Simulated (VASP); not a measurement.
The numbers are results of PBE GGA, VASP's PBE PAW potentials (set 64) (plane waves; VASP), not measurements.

A VASP calculation is set up with these files.

POSCAR:
```
Ge(111) with 1 SiH3
1
    8.1458700000     0.0000000000     0.0000000000
   -4.0729350000     7.0545300000     0.0000000000
    0.0000000000     0.0000000000    30.3779970000
Ge H Si
32 7 1
Direct
  0.0000082671   0.9999919743   0.2991591480
  0.1665684468   0.3332790135   0.3257223200
  0.1666865207   0.3333451504   0.4081706258
  0.3334291463   0.1668564311   0.4357568728
  0.3333109602   0.1666252821   0.5178030391
  0.9996921503   0.0003179700   0.5449317594
  0.9994999642   0.0004569445   0.6277683931
  0.1675244879   0.3337780452   0.6546351500
  0.0000093896   0.5000165689   0.2991604925
  0.1666648077   0.8333346905   0.3257418416
  0.1666666827   0.8333329663   0.4081347198
  0.3334273987   0.6665682512   0.4357627767
  0.3333096263   0.6666903707   0.5177955996
  0.9996926973   0.4993686808   0.5449318010
  0.9995035276   0.4990278164   0.6277675974
  0.1666653209   0.8333220461   0.6547775861
  0.4999831033   0.9999897164   0.2991605267
  0.6667164193   0.3332862681   0.3257211314
  0.6666554624   0.3333427426   0.4081722767
  0.8333346815   0.1666651255   0.4357003296
  0.8333310667   0.1666691011   0.5180500449
  0.5006316331   0.0002963786   0.5449316526
  0.5009732001   0.0005398609   0.6277690517
  0.6662296710   0.3337534265   0.6546526586
  0.4999991568   0.5000004849   0.2992151366
  0.6667179635   0.8334312430   0.3257223371
  0.6666561942   0.8333131298   0.4081706549
  0.8331431654   0.6665747409   0.4357567158
  0.8333744861   0.6666878523   0.5178031259
  0.4999974278   0.5000034401   0.5447019125
  0.5000172803   0.4999805948   0.6280569896
  0.6662362247   0.8324756724   0.6546346029
  0.9999959680   0.0000028018   0.2472855095
  0.9999957552   0.4999921237   0.2472865507
  0.5000075344   0.0000049082   0.2472865783
  0.5000003998   0.4999993036   0.2473222604
  0.0882979329   0.9517479829   0.7529707251
  0.0490104225   0.6365466161   0.7529938621
  0.3636548982   0.9133104419   0.7529715476
  0.1668405589   0.8336238420   0.7348910958
```

**INCAR**
```
# general
SYSTEM =Ge(111) with 1 SiH3
PREC   =Normal
ENCUT  =450   # plane-wave cut-off (eV)
LREAL  =Auto
LASPH  =.TRUE.
SYMPREC=1E-4

# electronic loop
EDIFF  =1E-6   # SCF stop (eV)
NELM   =100   # most electronic steps
NELMIN =4
ALGO   =Normal   # blocked Davidson
LMAXMIX=4

# smearing
ISMEAR =0   # Gaussian
SIGMA  =0.05   # width (eV)

# functional
GGA    =PE   # PBE

# spin
ISPIN  =2   # spin-polarised
MAGMOM =40*0.0250
NUPDOWN=1

# output
LWAVE  =.FALSE.
LCHARG =.FALSE.
LORBIT =11
LVHAR  =.TRUE.

# other
LDIPOL =.TRUE.
IDIPOL =3
DIPOL  =0.5 0.5 0.5
```

### KPOINTS
```
Automatic
0
Gamma
4 4 1
0 0 0
```

POTCAR, in this order: Ge H Si (PBE.64 set). Program: vasp_std. Read from the step before: WAVECAR.

The run wrote:

**OSZICAR**
```
       N       E                     dE             d eps       ncg     rms          rms(c)
DAV:   1    -0.168658427966E+03   -0.16866E+03   -0.15459E-04  4775   0.396E-02    0.156E-02
DAV:   2    -0.168658465885E+03   -0.37919E-04   -0.56490E-04  5088   0.931E-02    0.212E-02
DAV:   3    -0.168658423555E+03    0.42330E-04   -0.17695E-04  5016   0.554E-02    0.120E-02
DAV:   4    -0.168658423766E+03   -0.21124E-06   -0.16638E-05  4304   0.845E-03    0.130E-02
DAV:   5    -0.168658421628E+03    0.21375E-05   -0.43367E-06  3656   0.441E-03    0.131E-02
DAV:   6    -0.168658425192E+03   -0.35641E-05   -0.10077E-05  4072   0.547E-03    0.150E-02
DAV:   7    -0.168658455236E+03   -0.30044E-04   -0.17445E-04  4162   0.123E-02    0.220E-02
DAV:   8    -0.168658467762E+03   -0.12526E-04   -0.27143E-05  4504   0.587E-03    0.242E-02
DAV:   9    -0.168658466262E+03    0.14995E-05   -0.98007E-07  2174   0.172E-03    0.240E-02
DAV:  10    -0.168658454620E+03    0.11642E-04   -0.21420E-05  3443   0.403E-03    0.233E-02
DAV:  11    -0.168658436187E+03    0.18433E-04   -0.78183E-05  4311   0.752E-03    0.217E-02
DAV:  12    -0.168658432777E+03    0.34098E-05   -0.10361E-05  3328   0.334E-03    0.208E-02
DAV:  13    -0.168658432923E+03   -0.14581E-06   -0.24413E-07  1913   0.107E-03
   1 F= -.16865843E+03 E0= -.16864956E+03  d E =-.177437E-01  mag=     1.0000
```

**OUTCAR**
```
------------------------ aborting loop because EDIFF is reached ----------------------------------------
  FORCE on cell =-STRESS in cart. coord.  units (eV):
  Direction    XX          YY          ZZ          XY          YZ          ZX
  --------------------------------------------------------------------------------------
  Total        3.2248774      3.1381937     -0.6120601     -0.0085594     -0.0060052     -0.0128498
  in kB        2.9597778      2.8802198     -0.5617460     -0.0078558     -0.0055115     -0.0117935
  external PRESSURE =       1.7594172 kB  Pullay stress =       0.0000000 kB
  volume of cell :     1745.68
      direct lattice vectors                 reciprocal lattice vectors
     8.145870000  0.000000000  0.000000000     0.122761596  0.070876444  0.000000000
    -4.072935000  7.054530000  0.000000000     0.000000000  0.141752888  0.000000000
     0.000000000  0.000000000 30.377997000     0.000000000  0.000000000  0.032918563
 POSITION                                       TOTAL-FORCE (eV/Angst)
 -----------------------------------------------------------------------------------
     -4.07283      7.05447      9.08786         0.002802     -0.001203     -0.076769
     -0.00058      2.35113      9.89479        -0.005081     -0.002324      0.065681
      0.00011      2.35159     12.39941        -0.000326     -0.000041     -0.107642
      2.03648      1.17709     13.23742        -0.000026      0.009923     -0.055473
      2.03645      1.17546     15.72982         0.000786     -0.020073     -0.020961
      8.14207      0.00224     16.55394         0.000344      0.002925      0.040360
      8.13994      0.00322     19.07035        -0.013448     -0.001252      0.098226
      0.00518      2.35465     19.88650        -0.012697     -0.008801      0.010184
     -2.03646      3.52738      9.08790         0.000378      0.003022     -0.077139
     -2.03649      5.87878      9.89538        -0.000364     -0.000556      0.061614
     -2.03647      5.87877     12.39832         0.000421      0.000065     -0.100061
      0.00117      4.70233     13.23760         0.008286     -0.004848     -0.059644
     -0.00029      4.70319     15.72959        -0.016870      0.009223     -0.017449
      6.10947      3.52281     16.55394         0.000964      0.001035      0.040662
      6.10932      3.52041     19.07032        -0.002963     -0.010439      0.097250
     -2.03643      5.87870     19.89083         0.001306      0.002395      0.001756
     -0.00010      7.05446      9.08790        -0.002858     -0.001343     -0.075845
      4.07353      2.35118      9.89476         0.005304     -0.001669      0.065413
      4.07281      2.35158     12.39946         0.000313     -0.000436     -0.107082
      6.10942      1.17574     13.23570         0.000375      0.000524     -0.021430
      6.10937      1.17577     15.73732        -0.000208     -0.000866     -0.060613
      4.07687      0.00209     16.55393         0.001806      0.001722      0.039862
      4.07866      0.00381     19.07037         0.010865      0.005812      0.099342
      4.06766      2.35447     19.88704         0.012388     -0.009251      0.021135
      2.03646      3.52727      9.08956        -0.000268     -0.000217     -0.059792
      2.03649      5.87947      9.89479         0.000519      0.005366      0.064554
      2.03646      5.87863     12.39941        -0.000591      0.000423     -0.106017
      4.07176      4.70237     13.23742        -0.007988     -0.004367     -0.060911
      4.07318      4.70317     15.72982         0.016490      0.009334     -0.015147
      2.03643      3.52729     16.54695        -0.000008      0.000942      0.073609
      2.03669      3.52713     19.07911         0.003493      0.004206      0.043357
      2.03645      5.87272     19.88649        -0.002990      0.015329      0.019458
      8.14583      0.00002      7.51204        -0.000323      0.000105      0.081340
      6.10940      3.52721      7.51207        -0.000014     -0.000052      0.081002
      4.07298      0.00003      7.51207         0.000416      0.000292      0.082069
      2.03647      3.52726      7.51315         0.000160      0.000347      0.100749
     -3.15714      6.71413     22.87374         0.022417     -0.028049     -0.120958
     -2.19338      4.49054     22.87445         0.005713      0.077324     -0.128760
     -0.75757      6.44298     22.87377        -0.026448     -0.027849     -0.121152
     -2.03623      5.88082     22.32452        -0.002075     -0.026679      0.205224
 -----------------------------------------------------------------------------------
    total drift:                               -0.000705     -0.004845     -0.045885
  FREE ENERGIE OF THE ION-ELECTRON SYSTEM (eV)
  ---------------------------------------------------
  free  energy   TOTEN  =      -168.6584329231 eV

  energy  without entropy=     -168.6406892211  energy(sigma->0) =     -168.64956107

 total charge

# of ion       s       p       d       tot
------------------------------------------
    1        1.112   1.275   0.067   2.454
    2        1.126   1.224   0.053   2.404
    3        1.134   1.207   0.054   2.394
    4        1.140   1.200   0.055   2.395
    5        1.145   1.203   0.054   2.402
    6        1.148   1.183   0.055   2.386
    7        1.140   1.193   0.054   2.388
    8        1.194   1.092   0.040   2.326
    9        1.112   1.275   0.067   2.454
   10        1.127   1.224   0.053   2.404
   11        1.136   1.203   0.054   2.392
   12        1.140   1.201   0.055   2.395
   13        1.144   1.204   0.054   2.402
   14        1.148   1.183   0.055   2.386
   15        1.140   1.193   0.054   2.388
   16        1.118   1.246   0.053   2.417
   17        1.112   1.275   0.067   2.454
   18        1.126   1.224   0.053   2.404
   19        1.134   1.207   0.054   2.394
   20        1.136   1.201   0.054   2.392
   21        1.135   1.212   0.054   2.402
   22        1.148   1.182   0.055   2.386
   23        1.140   1.193   0.054   2.388
   24        1.194   1.092   0.040   2.326
   25        1.111   1.275   0.066   2.453
   26        1.126   1.224   0.053   2.404
   27        1.134   1.207   0.054   2.394
   28        1.140   1.201   0.055   2.395
   29        1.144   1.204   0.054   2.402
   30        1.152   1.167   0.056   2.375
   31        1.142   1.193   0.055   2.390
   32        1.194   1.091   0.040   2.326
   33        0.525   0.011   0.000   0.536
   34        0.525   0.011   0.000   0.536
   35        0.525   0.011   0.000   0.536
   36        0.525   0.011   0.000   0.535
   37        0.565   0.013   0.000   0.578
   38        0.564   0.013   0.000   0.577
   39        0.565   0.013   0.000   0.578
   40        0.732   0.985   0.000   1.717
--------------------------------------------------
tot         41.000  39.518   1.743  82.261

 magnetization (x)
...
```
(Selected blocks of OUTCAR.)

### OUTCAR
```
 val. band max:       -0.9380919918   @ k =   0.0000   0.0000   0.0000

 cond. band min:      -0.9614237782   @ k =   0.0000   0.0000   0.0000


 Fermi energy:        -1.0194153338

 spin component 1

 k-point     1 :       0.0000    0.0000    0.0000
  band No.  band energies     occupation
      1     -13.0813      1.00000
      2     -12.6638      1.00000
      3     -12.0995      1.00000
      4     -11.5354      1.00000
      5     -11.1788      1.00000
      6     -11.1733      1.00000
      7     -11.1724      1.00000
      8     -10.9072      1.00000
      9     -10.8805      1.00000
     10     -10.8802      1.00000
     11     -10.5670      1.00000
     12     -10.4522      1.00000
     13     -10.4505      1.00000
     14     -10.1521      1.00000
     15      -9.8683      1.00000
     16      -9.8649      1.00000
     17      -9.6167      1.00000
     18      -9.1544      1.00000
     19      -9.1508      1.00000
     20      -9.0278      1.00000
     21      -8.4508      1.00000
     22      -8.4480      1.00000
     23      -8.4120      1.00000
     24      -8.1581      1.00000
     25      -8.1501      1.00000
     26      -8.1495      1.00000
     27      -8.0356      1.00000
     28      -8.0345      1.00000
     29      -8.0269      1.00000
     30      -7.8778      1.00000
     31      -6.7450      1.00000
     32      -5.1860      1.00000
     33      -5.0325      1.00000
     34      -5.0235      1.00000
     35      -4.9672      1.00000
     36      -4.9580      1.00000
     37      -4.9575      1.00000
     38      -4.1520      1.00000
     39      -4.0727      1.00000
     40      -4.0717      1.00000
     41      -3.9153      1.00000
     42      -3.8637      1.00000
     43      -3.8623      1.00000
     44      -3.6605      1.00000
     45      -3.6100      1.00000
     46      -3.6093      1.00000
     47      -3.6036      1.00000
     48      -3.2140      1.00000
     49      -3.2130      1.00000
...
```

This is a single-point run: the electronic loop converged, but the atoms were not moved and are not at rest (forces up to 0.21 eV/Å). The total moment of 1 μB was imposed by NUPDOWN, not found by the run.

The cell is a thin slab with vacuum, built from Ge (diamond). Its bottom face is capped with H; on its top face one Ge atom in four carries SiH3 and the other three keep dangling bonds.
